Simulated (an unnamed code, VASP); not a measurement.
# GaS (GaS monolayer): VASP beside the unnamed code, part 2 of 3

Wanted: the spread between two codes on one cell, functional and k mesh.

VASP 6.6.1 and the unnamed code.

So far: The structure; the unnamed code: band structure, PBE with D3(BJ).

### 3. VASP: band structure, PBE with D3(BJ)

Level of this step: PBE with D3(BJ); plane waves and PAW (Ga, S) (VASP).

The same cell, functional, mesh and smearing now go to VASP, with its own data sets and cutoff.

Lines of VASP's logs that name or quote its potential files are left out.

INCAR

```
SYSTEM = GaS
PREC = Normal
ENCUT = 350
EDIFF = 1E-06
NELM = 120
ISMEAR = 0
SIGMA = 0.03
LREAL = .FALSE.
ALGO = Fast
GGA = PE
IVDW = 12
NBANDS = 15
LORBIT = 11
LWAVE = .FALSE.
LCHARG = .TRUE.
IDIPOL = 3
LDIPOL = .TRUE.
DIPOL = 0.5 0.5 0.5
LVHAR = .TRUE.
LVACPOTAV = .TRUE.
NEDOS = 1500
LELF = .TRUE.
```

POSCAR

```
GaS
1.0
    3.6031627743      0.0000000000      0.0000000000
   -1.8015813871      3.1204304965      0.0000000000
    0.0000000000      0.0000000000     22.0000000000
Ga S
2 2
Direct
    0.3333333333      0.6666666667      0.4442858712
    0.3333333333      0.6666666667      0.5557141288
    0.6666666667      0.3333333333      0.3942470002
    0.6666666667      0.3333333333      0.6057529998
```

KPOINTS

```
Automatic mesh
0
Gamma
12 12 1
0 0 0
```

KPOINTS_OPT

```
Line mode
14
Line-mode
Reciprocal
  0.00000000   0.00000000   0.00000000 GAMMA
  0.50000000   0.00000000   0.00000000 M

  0.50000000   0.00000000   0.00000000 M
  0.33333333   0.33333333   0.00000000 K

  0.33333333   0.33333333   0.00000000 K
  0.00000000   0.00000000   0.00000000 GAMMA
```

The projector-augmented-wave data sets are Ga and S (PBE family, release 64).

Command:

```bash
mpirun -np 4 vasp_std
```

Numbers of over 12 decimals in the logs are rounded to 6 here.

The log of the run:

```text
[banner, memory and clock lines left out]
running    4 mpi-ranks, on    1 nodes
 distrk:  each k-point on    4 cores,    1 groups
 distr:  one band on    1 cores,    4 groups

 POSCAR found type information on POSCAR GaS
 POSCAR found :  2 types and       4 ions
 LDA part: xc-table for (Slater+PW92), standard interpolation
|                                                                             |
|           W    W    AA    RRRRR   N    N  II  N    N   GGGG   !!!           |
|           W    W   A  A   R    R  NN   N  II  NN   N  G    G  !!!           |
|           W    W  A    A  R    R  N N  N  II  N N  N  G       !!!           |
|           W WW W  AAAAAA  RRRRR   N  N N  II  N  N N  G  GGG   !            |
|           WW  WW  A    A  R   R   N   NN  II  N   NN  G    G                |
|           W    W  A    A  R    R  N    N  II  N    N   GGGG   !!!           |
|                                                                             |
|     The number of bands has been changed from the values supplied in        |
|     The orbitals not found in the WAVECAR file will be initialized with     |
|     random numbers, which is usually adequate. For correlated               |
|     calculations, however, you should redo the groundstate calculation.     |
|     I found NBANDS = 15. Now, NBANDS = 16.                                  |
|                                                                             |

 POSCAR, INCAR and KPOINTS ok, starting setup
 FFT: planning ... GRIDC
 FFT: planning ... GRID_SOFT
 FFT: planning ... GRID
 WAVECAR not read
 entering main loop
       N       E                     dE             d eps       ncg     rms          rms(c)
DAV:   1     0.105834514614E+03    0.10583E+03   -0.47328E+03   608   0.591E+02
DAV:   2    -0.320876832092E+01   -0.10904E+03   -0.10098E+03   872   0.135E+02
DAV:   3    -0.168447532331E+02   -0.13636E+02   -0.13500E+02   800   0.553E+01
DAV:   4    -0.172032842471E+02   -0.35853E+00   -0.35783E+00   856   0.110E+01
DAV:   5    -0.172126314144E+02   -0.93472E-02   -0.93460E-02   832   0.177E+00    0.923E+00
RMM:   6    -0.167424384729E+02    0.47019E+00   -0.62149E-01   668   0.339E+00    0.609E+00
RMM:   7    -0.166937028902E+02    0.48736E-01   -0.51956E-01   691   0.330E+00    0.120E+00
RMM:   8    -0.166732311232E+02    0.20472E-01   -0.56849E-02   693   0.133E+00    0.249E-01
RMM:   9    -0.166733260771E+02   -0.94954E-04   -0.62822E-03   770   0.537E-01    0.125E-01
RMM:  10    -0.166732719478E+02    0.54129E-04   -0.12098E-03   808   0.229E-01    0.407E-02
RMM:  11    -0.166733490138E+02   -0.77066E-04   -0.32168E-04   809   0.112E-01    0.568E-02
RMM:  12    -0.166733739879E+02   -0.24974E-04   -0.93761E-05   801   0.541E-02    0.942E-03
RMM:  13    -0.166735090505E+02   -0.13506E-03   -0.70881E-05   763   0.369E-02    0.353E-02
RMM:  14    -0.166735527464E+02   -0.43696E-04   -0.10934E-05   766   0.185E-02    0.144E-02
RMM:  15    -0.166735874280E+02   -0.34682E-04   -0.63949E-06   720   0.125E-02    0.579E-03
RMM:  16    -0.166736116671E+02   -0.24239E-04   -0.33131E-06   669   0.778E-03    0.367E-03
RMM:  17    -0.166736130459E+02   -0.13788E-05   -0.49550E-07   562   0.360E-03    0.290E-03
RMM:  18    -0.166736178995E+02   -0.48536E-05   -0.38063E-07   581   0.277E-03    0.665E-04
RMM:  19    -0.166736190714E+02   -0.11719E-05   -0.14270E-07   482   0.152E-03    0.845E-04
RMM:  20    -0.166736217949E+02   -0.27235E-05   -0.67296E-08   405   0.141E-03    0.298E-04
RMM:  21    -0.166736223882E+02   -0.59334E-06   -0.16626E-08   304   0.116E-03
|                                                                             |
|           W    W    AA    RRRRR   N    N  II  N    N   GGGG   !!!           |
|           W    W   A  A   R    R  NN   N  II  NN   N  G    G  !!!           |
|           W    W  A    A  R    R  N N  N  II  N N  N  G       !!!           |
|           W WW W  AAAAAA  RRRRR   N  N N  II  N  N N  G  GGG   !            |
|           WW  WW  A    A  R   R   N   NN  II  N   NN  G    G                |
|           W    W  A    A  R    R  N    N  II  N    N   GGGG   !!!           |
|                                                                             |
|     Did not find any points to average over, which means that no vacuum     |
|     field-free region was found. Please increase the size of  your cell     |
|     in the dimension of the dipole correction to obtain accurate            |
|     workfunction values.                                                    |
|                                                                             |

   1 F= -.17506928E+02 E0= -.17506928E+02  d E =-.801173E-12
 Start KPOINTS_OPT (optional k-point list driver)
k-point batch [1-19\42]
       N       E                     dE             ncg
DAV:   1    -0.672228821562E+03   -0.60945E+04      608
DAV:   2    -0.258824140506E+04   -0.19160E+04      912
DAV:   3    -0.282302516676E+04   -0.23478E+03      776
DAV:   4    -0.282869416908E+04   -0.56690E+01      832
DAV:   5    -0.282885255274E+04   -0.15838E+00      824
DAV:   6    -0.282885971153E+04   -0.71588E-02      888
DAV:   7    -0.282885996413E+04   -0.25260E-03      888
DAV:   8    -0.282885997726E+04   -0.13133E-04      816
DAV:   9    -0.282885997769E+04   -0.42682E-06      640
[...]
k-point batch [39-42\42]
       N       E                     dE             ncg
DAV:   1     0.617493959051E+04   -0.29648E+03      136
DAV:   2     0.583512153406E+04   -0.33982E+03      184
DAV:   3     0.578426578076E+04   -0.50856E+02      168
DAV:   4     0.578303293845E+04   -0.12328E+01      192
DAV:   5     0.578301563838E+04   -0.17300E-01      176
DAV:   6     0.578301458303E+04   -0.10554E-02      216
DAV:   7     0.578301457850E+04   -0.45227E-05      184
DAV:   8     0.578301457841E+04   -0.97627E-07      152
```

OUTCAR, selected parts (step 3):

```text
ion  position               nearest neighbor table
   1  0.333  0.667  0.444-   3 2.35   3 2.35   3 2.35   2 2.45
   2  0.333  0.667  0.556-   4 2.35   4 2.35   4 2.35   1 2.45
   3  0.667  0.333  0.394-   1 2.35   1 2.35   1 2.35
   4  0.667  0.333  0.606-   2 2.35   2 2.35   2 2.35

  LATTYP: Found a hexagonal cell.
 ALAT       =     3.6031627743
 C/A-ratio  =     6.1057469168

 Subroutine GETGRP returns: Found 12 space group operations
 (whereof 12 operations were pure point group operations)

The static configuration has the point symmetry D_3h.

 Found     19 irreducible k-points:

   k-points           NKPTS =     19   k-points in BZ     NKDIM =     19   number of bands    NBANDS=     16

   dimension x,y,z NGX =    16 NGY =   16 NGZ =  108
   dimension x,y,z NGXF=    32 NGYF=   32 NGZF=  216

   ENCUT  =  350.0 eV  25.72 Ry    5.07 a.u.   5.50  5.50 33.56*2*pi/ulx,y,z

   NELECT =      18.0000    total number of electrons

 k-points in reciprocal lattice and weights: Automatic mesh
   0.00000000  0.00000000  0.00000000       0.007
   0.08333333  0.00000000  0.00000000       0.042
   0.16666667  0.00000000  0.00000000       0.042
   0.25000000  0.00000000  0.00000000       0.042
   0.33333333  0.00000000  0.00000000       0.042
   0.41666667  0.00000000  0.00000000       0.042
   0.50000000  0.00000000  0.00000000       0.021
   0.08333333  0.08333333  0.00000000       0.042
   0.16666667  0.08333333  0.00000000       0.083
[...]
0.33333333  0.25000000  0.00000000       0.083
   0.33333333  0.33333333  0.00000000       0.014

 dipolmoment           0.000000      0.000000      0.000000 electrons x Angstroem

 average (electrostatic) potential at core
       1 -20.0784       2 -20.0784       3 -94.1787       4 -94.1787

 E-fermi :  -3.2646

 k-point     1 :       0.0000    0.0000    0.0000
  band No.  band energies     occupation
    ...
      5      -4.2101      2.00000
      6      -4.2101      2.00000
      7      -4.1171      2.00000
      8      -4.1171      2.00000
      9      -3.5092      2.00000
     10      -0.8022      0.00000
     11       0.2783      0.00000
     12       2.0209      0.00000
     13       2.0209      0.00000
     14       2.4768      0.00000
    ...

 k-point     2 :       0.0833    0.0000    0.0000
  band No.  band energies     occupation
    ...
      5      -4.7130      2.00000
      6      -4.5933      2.00000
      7      -4.3200      2.00000
      8      -4.2148      2.00000
      9      -3.4407      2.00000
     10      -0.4087      0.00000
     11       0.6571      0.00000
     12       1.6732      0.00000
     13       2.1497      0.00000
     14       2.5283      0.00000
    ...

 k-point     3 :       0.1667    0.0000    0.0000
  band No.  band energies     occupation
    ...
      5      -5.6730      2.00000
      6      -5.3987      2.00000
      7      -4.5948      2.00000
      8      -4.4616      2.00000
      9      -3.4048      2.00000
     10       0.1383      0.00000
     11       0.5280      0.00000
     12       1.8885      0.00000
     13       2.4178      0.00000
     14       2.4183      0.00000
    ...

 Edisp (eV)   -0.83331

  Total      -0.00699    -0.00699     0.07970    -0.00000     0.00000     0.00000
  in kB      -0.04527    -0.04527     0.51626    -0.00000     0.00000     0.00000
  external pressure =        0.14 kB  Pullay stress =        0.00 kB

  energy-cutoff  :      350.00
  volume of cell :      247.36
      direct lattice vectors                 reciprocal lattice vectors
     3.603162774  0.000000000  0.000000000     0.277533951  0.160234301  0.000000000
    -1.801581387  3.120430497  0.000000000     0.000000000  0.320468602  0.000000000
     0.000000000  0.000000000 22.000000000     0.000000000  0.000000000  0.045454545

 POSITION                                       TOTAL-FORCE (eV/Angst)
 -----------------------------------------------------------------------------------
     -0.00000      2.08029      9.77429        -0.000000      0.000000     -0.013797
     -0.00000      2.08029     12.22571        -0.000000     -0.000000      0.013797
      1.80158      1.04014      8.67343         0.000000     -0.000000     -0.013038
      1.80158      1.04014     13.32657         0.000000      0.000000      0.013038
 -----------------------------------------------------------------------------------
    total drift:                                0.000012     -0.000007      0.000000

  FREE ENERGIE OF THE ION-ELECTRON SYSTEM (eV)
  ---------------------------------------------------
  free  energy   TOTEN  =       -17.5069282656 eV

  energy  without entropy=      -17.5069282656  energy(sigma->0) =      -17.50692827

 vacuum level on the upper side and lower side of the slab         2.886         2.886

 total charge
# of ion       s       p       d       tot
------------------------------------------
    1        1.081   1.149   0.159   2.389
    2        1.081   1.149   0.159   2.389
    3        1.349   2.371   0.000   3.720
    4        1.349   2.371   0.000   3.720
--------------------------------------------------
tot          4.860   7.039   0.318  12.217

[... 3 further parts left out ...]
```

The data set Ga keeps the semicore shell frozen, which is cheaper and a little less accurate.

### 4. Side by side

Known differences besides the PAW data sets themselves: the data sets hold 38 valence electrons in the unnamed code (default PAW (the set named soft_2) files) and 18 in VASP; the cutoff is 420 eV in the unnamed code and 350 eV in VASP (PREC = Normal); VASP leaves aspherical gradient terms in its spheres out (LASPH is not set), the unnamed code keeps them. Total energies have different zeros and are not compared.

Compared:

```csv
quantity,unnamed code,VASP,difference
gap over the path points (eV),2.544,2.541,+0.002
```

Levels at points of the path, from each program's valence-band top (eV; 4 filled, then empty):

```csv
k (reciprocal lattice),unnamed code,VASP
0.000 0.000 0.000,-0.79 -0.69 -0.69 -0.10 2.56 3.66 5.38,-0.81 -0.72 -0.72 -0.11 2.60 3.68 5.42
0.038 0.000 0.000,-0.81 -0.81 -0.71 -0.08 2.66 3.75 5.29,-0.83 -0.83 -0.74 -0.09 2.70 3.77 5.32
0.077 0.000 0.000,-1.11 -0.88 -0.78 -0.04 2.91 3.99 5.08,-1.13 -0.90 -0.80 -0.05 2.94 4.01 5.11
0.154 0.000 0.000,-1.86 -1.13 -0.99 0.00 3.45 4.01 5.17,-1.89 -1.15 -1.02 0.00 3.48 4.03 5.19
0.192 0.000 0.000,-2.13 -1.28 -1.13 -0.02 3.58 3.69 5.45,-2.16 -1.29 -1.15 -0.02 3.61 3.71 5.47
0.269 0.000 0.000,-2.22 -1.58 -1.40 -0.16 3.09 3.47 5.50,-2.24 -1.60 -1.43 -0.15 3.10 3.51 5.52
0.308 0.000 0.000,-2.15 -1.72 -1.53 -0.30 2.88 3.32 5.32,-2.17 -1.73 -1.55 -0.30 2.88 3.35 5.34
0.346 0.000 0.000,-2.05 -1.84 -1.64 -0.50 2.73 3.15 5.12,-2.07 -1.85 -1.66 -0.50 2.73 3.19 5.14
0.423 0.000 0.000,-2.00 -1.87 -1.79 -0.95 2.58 2.88 4.78,-2.02 -1.88 -1.82 -0.94 2.58 2.91 4.80
0.462 0.000 0.000,-2.05 -1.83 -1.81 -1.12 2.55 2.80 4.69,-2.06 -1.86 -1.82 -1.12 2.55 2.83 4.71
```

At this near-relaxed geometry the largest component of a force difference is 133 meV/Å. Among the levels compared (up to four filled and three empty ones at each point), filled levels agree within 35 meV and empty ones within 44 meV.

### 5. Further runs

The difference is large enough to ask for its cause, so further runs change the set-up of one program at a time, as the table lists.

```csv
run,r.m.s. force difference (meV/Å)
as above,67
norm-conserving potentials (cutoff 1088 eV),68
```

The further unnamed-code run took 71 s on 2 threads of Arm Neoverse N1, shared host.

### 6. VASP: relaxation, PBE with D3(BJ)

This run makes the geometry at which the two programs are then compared. The cell compared in this pair holds 242.43 Å³, against 247.36 Å³ for the pair before.

INCAR

```
SYSTEM = GaS
PREC = Normal
ENCUT = 350
EDIFF = 1E-06
NELM = 120
ISMEAR = 0
SIGMA = 0.03
LREAL = .FALSE.
ALGO = Fast
GGA = PE
IVDW = 12
NBANDS = 15
LORBIT = 11
LWAVE = .FALSE.
LCHARG = .FALSE.
KPAR = 4
IBRION = 2
NSW = 30
ISIF = 2
EDIFFG = -0.015
POTIM = 0.4
MAXMIX = 40
IDIPOL = 3
LDIPOL = .TRUE.
DIPOL = 0.5 0.5 0.5
```

POSCAR: that of step 3 with these lines changed.

```diff
@@ -2,4 +2,4 @@
 1.0
-    3.6031627743      0.0000000000      0.0000000000
-   -1.8015813871      3.1204304965      0.0000000000
+    3.5671311466      0.0000000000      0.0000000000
+   -1.7835655732      3.0892261915      0.0000000000
     0.0000000000      0.0000000000     22.0000000000
```

KPOINTS is that of step 3.

Command:

```bash
mpirun -np 4 vasp_std
```

The log of the run:

```text
[banner, memory and clock lines left out]
running    4 mpi-ranks, on    1 nodes
[...]
LDA part: xc-table for (Slater+PW92), standard interpolation
 POSCAR, INCAR and KPOINTS ok, starting setup
[...]
entering main loop
       N       E                     dE             d eps       ncg     rms          rms(c)
DAV:   1     0.104679151287E+03    0.10468E+03   -0.48293E+03   570   0.629E+02
DAV:   2    -0.407069368580E+01   -0.10875E+03   -0.10336E+03   865   0.142E+02
DAV:   3    -0.168597340311E+02   -0.12789E+02   -0.12657E+02   787   0.573E+01
DAV:   4    -0.171799043508E+02   -0.32017E+00   -0.31972E+00   738   0.111E+01
[...]
RMM:  17    -0.166450239227E+02   -0.28839E-05   -0.93671E-07   410   0.417E-03    0.155E-03
RMM:  18    -0.166450287035E+02   -0.47808E-05   -0.36226E-07   379   0.281E-03    0.849E-04
RMM:  19    -0.166450293291E+02   -0.62560E-06   -0.14070E-07   288   0.162E-03
   1 F= -.17496272E+02 E0= -.17496272E+02  d E =-.174963E+02
[... from here on, the cycles between the ionic steps are left out ...]
   2 F= -.17498717E+02 E0= -.17498717E+02  d E =-.244538E-02
   3 F= -.17498724E+02 E0= -.17498724E+02  d E =-.245234E-02
   4 F= -.17499159E+02 E0= -.17499159E+02  d E =-.434897E-03
   5 F= -.17499836E+02 E0= -.17499836E+02  d E =-.111245E-02
[...]
reached required accuracy - stopping structural energy minimisation
```

From OUTCAR (step 6):

```text
 Edisp (eV)   -0.85013

 Edisp (eV)   -0.84827

  Total       0.75806     0.75806     0.03571     0.00000     0.00000     0.00000
  in kB       5.00980     5.00980     0.23597     0.00000     0.00000     0.00000
  external pressure =        3.42 kB  Pullay stress =        0.00 kB

 POSITION                                       TOTAL-FORCE (eV/Angst)
 -----------------------------------------------------------------------------------
     -0.00000      2.05948      9.77403         0.000000      0.000000     -0.007881
     -0.00000      2.05948     12.22597        -0.000000      0.000000      0.007881
      1.78357      1.02974      8.65484         0.000000      0.000000     -0.008379
      1.78357      1.02974     13.34516        -0.000000     -0.000000      0.008379
 -----------------------------------------------------------------------------------
    total drift:                                0.000007     -0.000004      0.000000

  FREE ENERGIE OF THE ION-ELECTRON SYSTEM (eV)
  ---------------------------------------------------
  free  energy   TOTEN  =       -17.4998364086 eV

  energy  without entropy=      -17.4998364086  energy(sigma->0) =      -17.49983641

 reached required accuracy - stopping structural energy minimisation

[... 3 further parts left out ...]
[key lines of the parts left out:]
E-fermi :  -3.2834
```

The run keeps the 12 symmetry operations of its start, so it cannot find a distortion of lower symmetry.

### 7. The unnamed code: single point, PBE with D3(BJ)

The same cell, functional, mesh and smearing now go to the unnamed code, which takes its cutoff from its data sets.

The structure compared here is the end of the VASP relaxation.

input.yaml

```yaml
crystal:
  lattice:
    - [3.56713115, 0.0, 0.0]
    - [-1.78356557, 3.08922619, 0.0]
    - [0.0, 0.0, 22.0]
  atoms:
    - { symbol: Ga, position: [0.33333333, 0.66666667, 0.44427417] }
    - { symbol: Ga, position: [0.33333333, 0.66666667, 0.55572583] }
    - { symbol: S, position: [0.66666667, 0.33333333, 0.39340168] }
    - { symbol: S, position: [0.66666667, 0.33333333, 0.60659832] }
hamiltonian:
  xc: pbe
  pseudopotentials: { kind: paw }
  dispersion: d3bj
kpoints:
  mp_grid: { grid: [12, 12, 1] }
scf:
  occupations: { method: gaussian, width: 0.03 }
  n_extra_bands: 5
efield:
  axis: 3
  dipole_correction: true
  ramp_width: 0.04
output:
  forces: true
  eigenvalues: true
```

Command:

```bash
dft run input.yaml --threads 2 --pin off --max-ram 4608MiB --backend cpu --events-out ev --progress --plain --runs-dir out
```

The log of the run:

```text
[...]
Crystal: 4 atoms, lattice volume = 242.433 Å³
Basis set: ecut = 420 eV, 4663 PW (Γ), exchange–correlation on 48×48×300 points (8 copies of the dense FFT grid, shifted against one another)
Bands: 24, of which v1, the nominal top of the filled ones, is band 19 counted from 1 (18 counted from 0)
Symmetry: 6 space group operations
[...]
k-point 1: bands = [... 15 lower, -3.1554, -2.8700, -2.7661, -2.1763, 1.0598, 2.1623, 3.1058, 3.5913, ... 1 higher]
  k-point 2: bands = [... 15 lower, -4.0174, -3.1549, -3.0219, -2.1352, 1.5813, 1.9484, 3.3704, 3.7506, ... 1 higher]
  k-point 18: bands = [... 15 lower, -5.7520, -4.2402, -3.6239, -3.4392, 0.6140, 1.7867, 2.8463, 3.6380, ... 1 higher]
[key lines of the parts left out:]
SCF converged after 7 iterations
Free energy (F): -9373.620368 eV
Fermi energy:    -0.818864 eV
Dipole field:    D = -0.000038 V/Å  (p = -0.000051 e·Å, saw-weighted, corrected)
Work function:   Φ+ = 5.0417 eV   Φ− = 5.0409 eV
```

Wall time 10 s (2 threads of Arm Neoverse N1, shared host); peak memory 0.44 GiB.

### 8. Side by side

The two programs side by side:

```csv
quantity,unnamed code,VASP,difference
gap on the k mesh (eV),2.632,2.632,+0.001
```

At this near-relaxed geometry the largest component of a force difference is 145 meV/Å.

### 9. Further runs

The difference is large enough to ask for its cause, so further runs change the set-up of one program at a time, as the table lists.

```csv
run,r.m.s. force difference (meV/Å)
as above,73
norm-conserving potentials (cutoff 1088 eV),73
```

The further unnamed-code run took 42 s on 2 threads of Arm Neoverse N1, shared host.

(Continued in part 3 of 3.)

[Lines on the potential files, build, host, timing and source positions are cut from VASP's logs without a mark.]

[Logs are printed without paths, hosts, clocks, repeated set-up lines and the standing remarks that a program may print on its own settings, such as how far it seeks lower states.]

[Hosts, paths, dates, database ids (printed as entryN), source tags and the programs' standing remarks are cut or masked in the printed files.]
